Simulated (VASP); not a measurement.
# ThAs2 (P1) in VASP: further runs

Runs on ThAs2. Level: r2SCAN. Tasks: single point.

Program: VASP 6.6.1. These are calculated values, not measurements. Logs are shortened: lines on timing, memory, paths and dates and some standing lists are left out, and cuts for length are marked.

## Step 1: The cell of the first run

The typed cell holds 6 atoms: a = 4.144 Å, b = 4.008 Å, c = 8.634 Å, α = 91.14°, β = 89.34°, γ = 90.75°.

## Step 2: Single point, r2SCAN

Input file POSCAR:

```
ThAs2
1.0
    4.1442363100     -0.0266290800      0.0236069700
   -0.0266290800      4.0078585200     -0.0403621500
    0.0495412200     -0.0847063600      8.6330253400
As Th
4 2
Direct
    0.0045110000      0.0070880000      0.9930630000
    0.4928590000      0.4911020000      0.0077340000
    0.4842660000      0.0077190000      0.6376360000
    0.0199920000      0.4956930000      0.3570830000
    0.5082830000      0.0033850000      0.2843340000
    0.9874630000      0.4989640000      0.7215180000
```

Input file INCAR.step1:

```
ALGO = Normal ; EDIFF = 1E-4
ENCUT = 520 ; GGA = PE
ISMEAR = -1 ; LASPH = T
LCHARG = F ; LREAL = F
LWAVE = T ; NBANDS = 31
NELM = 100 ; PREC = Accurate
SIGMA = 0.1
```

Input file INCAR.step2:

```
ALGO = Normal ; EDIFF = 1E-7
ENCUT = 520 ; ISIF = 2
ISMEAR = -1 ; ISTART = 1
LASPH = T ; LCHARG = T
LELF = T ; LMIXTAU = T
LREAL = F ; LVHAR = T
LWAVE = F ; METAGGA = R2SCAN
NBANDS = 31 ; NELM = 100
PREC = Accurate ; SIGMA = 0.1
```

Input file KPOINTS:

```
Automatic mesh
0
Gamma
  4 5 2
  0 0 0.5
```

Potentials or basis: VASP PAW PBE potentials, release 64 (As, Th).

Started as:

```
> cat potpaw_PBE.64/As/POTCAR potpaw_PBE.64/Th/POTCAR > POTCAR
> cp INCAR.step1 INCAR
> mpirun -np 1 vasp_std > vasp.out
> cp INCAR.step2 INCAR
> mpirun -np 1 vasp_std > vasp.out
```

OUTCAR:

```text
EDIFF = 1E-7
   ENCUT = 520
   ISIF = 2
   ISMEAR = -1
   ISTART = 1
   LASPH = T
   LREAL = F
   METAGGA = R2SCAN
   NELM = 100
   PREC = Accurate

 ion  position               nearest neighbor table
   1  0.005  0.007  0.993-   2 2.79   2 2.89   2 2.92   6 3.08   6 3.10   5 3.23   5 3.29
   2  0.493  0.491  0.008-   1 2.79   1 2.89   1 2.92   5 3.12   5 3.12   6 3.19   6 3.26
   3  0.484  0.008  0.638-   6 2.94   6 2.94   6 2.97   6 3.04   5 3.05
   4  0.020  0.496  0.357-   5 2.90   5 2.92   5 2.94   5 3.04   6 3.15
   5  0.508  0.003  0.284-   4 2.90   4 2.92   4 2.94   4 3.04   3 3.05   2 3.12   2 3.12   1 3.23
                             1 3.29
   6  0.987  0.499  0.722-   3 2.94   3 2.94   3 2.97   3 3.04   1 3.08   1 3.10   4 3.15   2 3.19
                             2 3.26

  LATTYP: Found a triclinic cell.
 ALAT       =     4.0081502127
 B/A-ratio  =     2.9100053505
 C/A-ratio  =     1.0339904638
 COS(alpha) =     0.0005110872
 COS(beta)  =     0.0131257136
 COS(gamma) =     0.6725404823

  Lattice vectors:

 A1 = (   0.0266290800,  -4.0078585200,   0.0403621500)
 A2 = (   0.0037169400,  -7.9310106800,  -8.5523010400)
 A3 = (   4.1442363100,  -0.0266290800,   0.0236069700)

Analysis of symmetry for initial positions (statically):
=====================================================================
 Subroutine PRICEL returns:
 Original cell was already a primitive cell.

 Routine SETGRP: Setting up the symmetry group for a
 triclinic supercell.

 Subroutine GETGRP returns: Found  1 space group operations
 (whereof  1 operations were pure point group operations)
 out of a pool of  2 trial point group operations.

The static configuration has the point symmetry C_1 .

Analysis of symmetry for dynamics (positions and initial velocities):
=====================================================================
 Subroutine PRICEL returns:
 Original cell was already a primitive cell.

 Routine SETGRP: Setting up the symmetry group for a
 triclinic supercell.

 Subroutine GETGRP returns: Found  1 space group operations
 (whereof  1 operations were pure point group operations)
 out of a pool of  2 trial point group operations.

The dynamic configuration has the point symmetry C_1 .

 Subroutine INISYM returns: Found  1 space group operations
 (whereof  1 operations are pure point group operations),
 and found     1 'primitive' translations

----------------------------------------------------------------------------------------

                                     Primitive cell

  volume of cell :     143.3655

  direct lattice vectors                    reciprocal lattice vectors
     4.144236310 -0.026629080  0.023606970     0.241316995  0.001589573 -0.001369218
    -0.026629080  4.007858520 -0.040362150     0.001589573  0.249544933  0.002439387
     0.049541220 -0.084706360  8.633025340    -0.000652449  0.001162356  0.115849397

  length of vectors
     4.144389097  4.008150213  8.633583035     0.241326114  0.249561919  0.115857065

  position of ions in fractional coordinates (direct lattice)
     0.004511000  0.007088000  0.993063000
     0.492859000  0.491102000  0.007734000
     0.484266000  0.007719000  0.637636000
     0.019992000  0.495693000  0.357083000
     0.508283000  0.003385000  0.284334000
     0.987463000  0.498964000  0.721518000

  ion indices of the primitive-cell ions
   primitive index   ion index
                 1           1
                 2           2
                 3           3
                 4           4
                 5           5
                 6           6

----------------------------------------------------------------------------------------

 KPOINTS: Automatic mesh

Automatic generation of k-mesh.
 Grid dimensions read from file:
 generate k-points for:    4    5    2

 Generating k-lattice:

  Cartesian coordinates                     Fractional coordinates (reciprocal lattice)
     0.060329249  0.000397393 -0.000342304     0.250000000  0.000000000  0.000000000
     0.000317915  0.049908987  0.000487877     0.000000000  0.200000000  0.000000000
    -0.000326224  0.000581178  0.057924699     0.000000000 -0.000000000  0.500000000

  Length of vectors
     0.060331529  0.049912384  0.057928533

  Shift w.r.t. Gamma in fractional coordinates (k-lattice)
     0.000000000  0.000000000  0.500000000

 Subroutine IBZKPT returns following result:
 ===========================================

 Found     20 irreducible k-points:

 Following reciprocal coordinates:
            Coordinates               Weight
  0.000000 -0.000000  0.250000      2.000000
  0.250000  0.000000  0.250000      2.000000
  0.500000 -0.000000  0.250000      2.000000
 -0.250000  0.000000  0.250000      2.000000
  0.000000  0.200000  0.250000      2.000000
  0.250000  0.200000  0.250000      2.000000
[... 12 lines left out ...]
  0.500000 -0.200000  0.250000      2.000000
 -0.250000 -0.200000  0.250000      2.000000
   k-points           NKPTS =     20   k-points in BZ     NKDIM =     20   number of bands    NBANDS=     31
   number of dos      NEDOS =    301   number of ions     NIONS =      6
   total plane-waves  NPLWV =  61440
   dimension x,y,z NGX =    32 NGY =   30 NGZ =   64
   dimension x,y,z NGXF=    64 NGYF=   60 NGZF=  128
   ions per type =               4   2
   NGX,Y,Z   is equivalent  to a cutoff of  12.84, 12.44, 12.32 a.u.
   NGXF,Y,Z  is equivalent  to a cutoff of  25.67, 24.89, 24.65 a.u.
 SYSTEM =  unknown system
   PREC   = accura    normal or accurate (medium, high low for compatibility)
   ISTART =      1    job   : 0-new  1-cont  2-samecut
   ICHARG =      0    charge: 1-file 2-atom 10-const
   ISPIN  =      1    spin polarized calculation?
   LNONCOLLINEAR =      F non collinear calculations
   LSORBIT =      F    spin-orbit coupling
   LASPH  =      T    aspherical Exc in radial PAW
   ENCUT  =  520.0 eV  38.22 Ry    6.18 a.u.   7.71  7.45 16.05*2*pi/ulx,y,z
   NELM   =    100;   NELMIN=  2; NELMDL=  0     # of ELM steps
   EDIFF  = 0.1E-06   stopping-criterion for ELM
   LREAL  =      F    real-space projection
   EDIFFG = 0.1E-05   stopping-criterion for IOM
   NSW    =      0    number of steps for IOM
   IBRION =     -1    ionic relax: 0-MD 1-quasi-New 2-CG
   NFREE  =      0    steps in history (QN), initial steepest desc. (CG)
   ISIF   =      2    stress and relaxation
   ISYM   =      2    0-nonsym 1-usesym 2-fastsym
   POTIM  = 0.5000    time-step for ionic-motion
   TEBEG  =    0.0;   TEEND  =   0.0 temperature during run
   PSTRESS=    0.0 pullay stress
   NELECT =      44.0000    total number of electrons
   NUPDOWN=      -1.0000    fix difference up-down
   EMIN   =  10.00;   EMAX   =-10.00  energy-range for DOS
   EFERMI =   0.00;   METHOD = LEGACY
   ISMEAR =    -1;   SIGMA  =   0.10  broadening in eV -4-tet -1-fermi 0-gaus
   EFERMI_NEDOS =   21; number of points for ismear=-14 and -15
   IALGO  =     38    algorithm
   IMIX   =      4    mixing-type and parameters
     AMIX     =   0.40;   BMIX     =  1.00
     AMIX_MAG =   1.60;   BMIX_MAG =  1.00
  volume/ion in A,a.u.               =      23.89       161.25
  Fermi-wavevector in a.u.,A,eV,Ry     =   1.104276  2.086779 16.591283  1.219425
  Thomas-Fermi vector in A             =   2.240746
   LORBIT       =      0    0 simple, 1 ext, 2 COOP (PROOUT), +10 PAW based schemes
   METAGGA = R2SCAN    functional components
   LHFCALC =     F    Hartree Fock is set to
   AEXX    =    0.0000 exact exchange contribution
   IVDW    =     0    specifies the selected vdW correction
   LEPSILON=     F    determine dielectric tensor
   LRPA    =     F    only Hartree local field effects (RPA)
 non-spin polarized calculation
  energy-cutoff  :      520.00
  volume of cell :      143.37
 maximum number of plane-waves:      3878
 NGX is ok and might be reduce to    32
   NGX = 15   NGY = 15   NGZ = 33

 number of electron      43.9999998 magnetization

 Free energy of the ion-electron system (eV)
  ---------------------------------------------------
  ext. energy  EPLUGINS =         0.00000000
  ---------------------------------------------------
  free energy    TOTEN  =      -212.88375107 eV

  energy without entropy =     -212.78231848  energy(sigma->0) =     -212.83303477

 E-fermi :   6.0860     XC(G=0): -11.1214

 val. band max:        6.0504663493   @ k =   0.5000  -0.0000   0.2500
 cond. band min:       6.0933423953   @ k =   0.5000  -0.0000   0.2500
 fundamental gap:      0.0428760461
 Fermi energy:         6.0860269281

 k-point     1 :       0.0000   -0.0000    0.2500
  band No.  band energies     occupation
      1     -34.1943      2.00000
      2     -34.1386      2.00000
      3     -12.0598      2.00000
      4     -11.7707      2.00000
      5     -11.6000      2.00000
      6     -11.5516      2.00000
[... 23 lines left out ...]
     30       8.8950      0.00000
     31       9.1585      0.00000

 k-point     2 :       0.2500    0.0000    0.2500
  band No.  band energies     occupation
      1     -34.1869      2.00000
      2     -34.1312      2.00000
      3     -12.0264      2.00000
      4     -11.9380      2.00000
      5     -11.8520      2.00000
      6     -11.7232      2.00000
[... 23 lines left out ...]
     30       9.0982      0.00000
     31       9.3037      0.00000

 k-point     3 :       0.5000   -0.0000    0.2500
  band No.  band energies     occupation
      1     -34.1794      2.00000
      2     -34.1237      2.00000
      3     -12.2339      2.00000
      4     -12.2189      2.00000
      5     -11.8062      2.00000
      6     -11.7586      2.00000
[... 23 lines left out ...]
     30       9.0811      0.00000
     31       9.4197      0.00000

 k-point     4 :      -0.2500    0.0000    0.2500
  band No.  band energies     occupation
      1     -34.1869      2.00000
      2     -34.1312      2.00000
      3     -12.0168      2.00000
      4     -11.9454      2.00000
      5     -11.8498      2.00000
      6     -11.7285      2.00000
[... 23 lines left out ...]
     30       9.0817      0.00000
     31       9.2388      0.00000

 k-point     5 :       0.0000    0.2000    0.2500
  band No.  band energies     occupation
      1     -34.1866      2.00000
      2     -34.1308      2.00000
      3     -11.9964      2.00000
      4     -11.8596      2.00000
      5     -11.7853      2.00000
      6     -11.7048      2.00000
[... 23 lines left out ...]
     30       9.0503      0.00000
     31       9.2471      0.00000
[... 406 lines left out ...]
     30       9.0406      0.00000
     31       9.2320      0.00000

 k-point    18 :       0.2500   -0.2000    0.2500
  band No.  band energies     occupation
      1     -34.1792      2.00000
      2     -34.1234      2.00000
      3     -11.9599      2.00000
      4     -11.8880      2.00000
      5     -11.8106      2.00000
      6     -11.7444      2.00000
[... 23 lines left out ...]
     30       9.1119      0.00000
     31       9.2162      0.00000

 k-point    19 :       0.5000   -0.2000    0.2500
  band No.  band energies     occupation
      1     -34.1718      2.00000
      2     -34.1160      2.00000
      3     -12.1479      2.00000
      4     -12.1295      2.00000
      5     -11.7747      2.00000
      6     -11.7272      2.00000
[... 23 lines left out ...]
     30       9.0822      0.00000
     31       9.2803      0.00000

 k-point    20 :      -0.2500   -0.2000    0.2500
  band No.  band energies     occupation
      1     -34.1792      2.00000
      2     -34.1234      2.00000
      3     -11.9611      2.00000
      4     -11.9135      2.00000
      5     -11.8066      2.00000
      6     -11.7490      2.00000
[... 23 lines left out ...]
     30       9.0709      0.00000
     31       9.1729      0.00000

------------------------ aborting loop because EDIFF is reached ----------------------------------------

  FORCE on cell =-STRESS in cart. coord.  units (eV):
  Direction    XX          YY          ZZ          XY          YZ          ZX
  --------------------------------------------------------------------------------------
  -------------------------------------------------------------------------------------
  Total        0.8677877      4.4350604     -0.0702059      0.8187136      0.7191936     -0.7241476
  in kB        9.6979401     49.5639089     -0.7845838      9.1495141      8.0373302     -8.0926940
  external PRESSURE =      19.4924217 kB  Pullay stress =       0.0000000 kB

 VOLUME and BASIS-vectors are now :
 -----------------------------------------------------------------------------
  energy-cutoff  :      520.00
  volume of cell :      143.37
      direct lattice vectors                 reciprocal lattice vectors
     4.144236310 -0.026629080  0.023606970     0.241316995  0.001589573 -0.001369218
    -0.026629080  4.007858520 -0.040362150     0.001589573  0.249544933  0.002439387
     0.049541220 -0.084706360  8.633025340    -0.000652449  0.001162356  0.115849397

 POSITION                                       TOTAL-FORCE (eV/Angst)
 -----------------------------------------------------------------------------------
      0.06770     -0.05583      8.57296        -0.003278      0.071049      0.629581
      2.02983      1.95449      0.05858        -0.001722     -0.028410     -0.526948
      2.03830     -0.03597      5.51585         0.198550     -0.287370     -0.137565
      0.08734      1.95589      3.06317        -0.472171      0.251628      0.523316
      2.12044     -0.02405      2.46653         0.255978     -0.250496     -0.428468
      4.11474      1.91236      6.23205         0.022643      0.243598     -0.059916
 -----------------------------------------------------------------------------------
    total drift:                                0.000073     -0.000074     -0.000278

  FREE ENERGIE OF THE ION-ELECTRON SYSTEM (eV)
  ---------------------------------------------------
  free  energy   TOTEN  =      -212.8837510662 eV

  energy  without entropy=     -212.7823184775  energy(sigma->0) =     -212.83303477
```

Wall time 2.7 min (1 thread of Intel Xeon 6975P-C (Granite Rapids), shared host); peak memory 0.3 GiB.

What came out:

```yaml
Free_energy: -212.8838 eV
Pressure: 1.9 GPa
Largest_force: 0.748 eV/Å
Band_gap_on_the_k_mesh: zero (bands 22 and 23 overlap by 0.40 eV)
```

Forces on the atoms (eV/Å):
```
As  -0.003  0.071  0.630
As  -0.002 -0.028 -0.527
As   0.199 -0.287 -0.138
As  -0.472  0.252  0.523
Th   0.256 -0.250 -0.428
Th   0.023  0.244 -0.060
```

Levels at points of the mesh, in eV from the Fermi level:
```csv
k point,band 19,band 20,band 21,band 22,band 23,band 24,band 25,band 26
"(0.00, 0.00, 0.25)",-1.13,-0.36,-0.19,0.12,0.22,1.62,2.13,2.45
```

Caveat: the k points lie up to 0.38 Å⁻¹ apart; the PAW data sets were made with another functional, which shifts forces and pressure a little; spin-orbit coupling is left out, which moves the levels of the heavy elements.

(Continued in part 2 of 2.)

The gap in the log of VASP goes by the Fermi energy; the results here count the filled bands.